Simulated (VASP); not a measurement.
Level of theory: PBE GGA, VASP's PBE PAW potentials (set 64) (plane waves; VASP).

A VASP calculation is set up with these files.

POSCAR:
```
MoSi2
1
   -1.6092458429     1.6092458429     3.9365545226
    1.6092458429    -1.6092458429     3.9365545226
    1.6092458429     1.6092458429    -3.9365545226
Si Mo
2 1
Direct
  0.6649016427   0.6649016427   0.0000000000
  0.3350983573   0.3350983573   0.0000000000
  0.0000000000   0.0000000000   0.0000000000
```

KPOINTS:
```
k-points along high-symmetry lines
10
Line-mode
Reciprocal
  0.000000   0.000000   0.000000 ! GAMMA
  0.000000   0.000000   0.500000 ! X

  0.000000   0.000000   0.500000 ! X
  0.250000   0.250000   0.250000 ! P

  0.250000   0.250000   0.250000 ! P
  0.000000   0.500000  -0.000000 ! N

  0.000000   0.500000  -0.000000 ! N
  0.000000   0.000000   0.000000 ! GAMMA

  0.000000   0.000000   0.000000 ! GAMMA
  0.500000   0.500000  -0.500000 ! M

  0.500000   0.500000  -0.500000 ! M
  0.291803   0.708197  -0.291803 ! S

 -0.291803   0.291803   0.291803 ! S_0
  0.000000   0.000000   0.000000 ! GAMMA

  0.000000   0.000000   0.500000 ! X
 -0.083607   0.083607   0.500000 ! R

  0.500000   0.500000  -0.083607 ! G
  0.500000   0.500000  -0.500000 ! M
```

INCAR:
```
SYSTEM = MoSi2
PREC = Accurate
ENCUT = 520
EDIFF = 1E-7
NELM = 100
ALGO = Normal
LREAL = .FALSE.
LASPH = .TRUE.
ISMEAR = 0
SIGMA = 0.05
GGA = PE
LMAXMIX = 4
LWAVE = .FALSE.
LCHARG = .FALSE.
LORBIT = 11
ICHARG = 11
```

POTCAR, in this order: Si Mo_sv (PBE.64 set). Program: vasp_std. Read from the step before: CHGCAR.

Output

OUTCAR:
```
 ion  position               nearest neighbor table
   1  0.665  0.665  0.000-   2 2.60   3 2.62   3 2.62   3 2.62   3 2.62   3 2.64   2 2.64   2 2.64
                             2 2.64   2 2.64
   2  0.335  0.335  0.000-   1 2.60   3 2.62   3 2.62   3 2.62   3 2.62   3 2.64   1 2.64   1 2.64
                             1 2.64   1 2.64
   3  0.000  0.000  0.000-   1 2.62   1 2.62   1 2.62   2 2.62   1 2.62   2 2.62   2 2.62   2 2.62
                             1 2.64   2 2.64
  LATTYP: Found a body centered tetragonal cell.
 ALAT       =     3.2184916858
 C/A-ratio  =     2.4462107763
 Subroutine PRICEL returns:
 Original cell was already a primitive cell.
 Subroutine GETGRP returns: Found 16 space group operations
The static configuration has the point symmetry D_4h.
The dynamic configuration has the point symmetry D_4h.
 Subroutine INISYM returns: Found 16 space group operations
   k-points           NKPTS =     90   k-points in BZ     NKDIM =     90   number of bands    NBANDS=     15
   number of dos      NEDOS =    301   number of ions     NIONS =      3
   total plane-waves  NPLWV =  46656
   dimension x,y,z NGX =    36 NGY =   36 NGZ =   36
   dimension x,y,z NGXF=    72 NGYF=   72 NGZF=   72
   ions per type =               2   1
   PREC   = accura    normal or accurate (medium, high low for compatibility)
   ISTART =      0    job   : 0-new  1-cont  2-samecut
   ICHARG =     11    charge: 1-file 2-atom 10-const
   ISPIN  =      1    spin polarized calculation?
   LNONCOLLINEAR =      F non collinear calculations
   LSORBIT =      F    spin-orbit coupling
   INIWAV =      1    electr: 0-lowe 1-rand  2-diag
   ENCUT  =  520.0 eV  38.22 Ry    6.18 a.u.   8.45  8.45  8.45*2*pi/ulx,y,z
   NELM   =    100;   NELMIN=  2; NELMDL= -5     # of ELM steps
   EDIFF  = 0.1E-06   stopping-criterion for ELM
   LREAL  =      F    real-space projection
   NLSPLINE    = F    spline interpolate recip. space projectors
   LMAXMIX     =    4 max onsite mixed and CHGCAR
   VOSKOWN=      0    Vosko Wilk Nusair interpolation
   EDIFFG = 0.1E-05   stopping-criterion for IOM
   NSW    =      0    number of steps for IOM
   NBLOCK =      1;   KBLOCK =      1    inner block; outer block
   IBRION =     -1    ionic relax: 0-MD 1-quasi-New 2-CG
...
```

OSZICAR:
```
       N       E                     dE             d eps       ncg     rms          rms(c)
DAV:   1     0.123198056216E+03    0.12320E+03   -0.11591E+04  2708   0.139E+03
DAV:   2    -0.194777336847E+02   -0.14268E+03   -0.14103E+03  3330   0.334E+02
DAV:   3    -0.222944990049E+02   -0.28168E+01   -0.27741E+01  3498   0.433E+01
DAV:   4    -0.223133148915E+02   -0.18816E-01   -0.18803E-01  3176   0.378E+00
DAV:   5    -0.223134549433E+02   -0.14005E-03   -0.14004E-03  3526   0.325E-01
DAV:   6    -0.223134576081E+02   -0.26649E-05   -0.26639E-05  3204   0.397E-02
DAV:   7    -0.223134576812E+02   -0.73094E-07   -0.74186E-07  3575   0.535E-03
   1 F= -.22313458E+02 E0= -.22313176E+02  d E =-.563696E-03
```

**OUTCAR**
```
 val. band max:       12.1771385881   @ k =  -0.0324   0.0324   0.0324

 cond. band min:      12.2366339521   @ k =   0.0000   0.0556   0.0000



 k-point     1 :       0.0000    0.0000    0.0000
  band No.  band energies     occupation
      1     -48.6772      2.00000
      2     -22.8194      2.00000
      3     -22.7511      2.00000
      4     -22.7511      2.00000
      5      -1.2571      2.00000
      6       5.7577      2.00000
      7       8.6393      2.00000
      8       9.0756      2.00000
      9       9.4734      2.00000
     10       9.4734      2.00000
     11      12.4150      0.00000
     12      15.1173      0.00000
     13      15.3035      0.00000
     14      15.5221      0.00000
     15      15.5221      0.00000

 k-point     2 :       0.0000    0.0000    0.0556
  band No.  band energies     occupation
      1     -48.6762      2.00000
      2     -22.8180      2.00000
      3     -22.7583      2.00000
      4     -22.7573      2.00000
      5      -1.1625      2.00000
      6       5.8421      2.00000
      7       8.2699      2.00000
      8       9.1002      2.00000
      9       9.2310      2.00000
     10       9.8791      2.00000
     11      12.0503      1.99998
     12      14.7962      0.00000
     13      15.3843      0.00000
     14      15.4746      0.00000
     15      15.5684      0.00000

 k-point     3 :       0.0000    0.0000    0.1111
  band No.  band energies     occupation
      1     -48.6732      2.00000
      2     -22.8139      2.00000
      3     -22.7787      2.00000
      4     -22.7750      2.00000
      5      -0.8829      2.00000
      6       6.0778      2.00000
      7       7.7456      2.00000
      8       8.6431      2.00000
      9       9.1775      2.00000
     10      10.4464      2.00000
     11      11.1796      2.00000
     12      14.3347      0.00000
     13      15.3139      0.00000
     14      15.6777      0.00000
     15      15.7151      0.00000

...
```

The density is held fixed in this step, so its total energy and stress have no physical meaning. The bands are those of a metal: band 11 is empty at Γ and filled at k-points 2 and 3, so it crosses the Fermi level. The "val. band max" and "cond. band min" lines therefore don't bound a gap.

The compound is MoSi2 in the MoSi2 type structure. It was relaxed first.
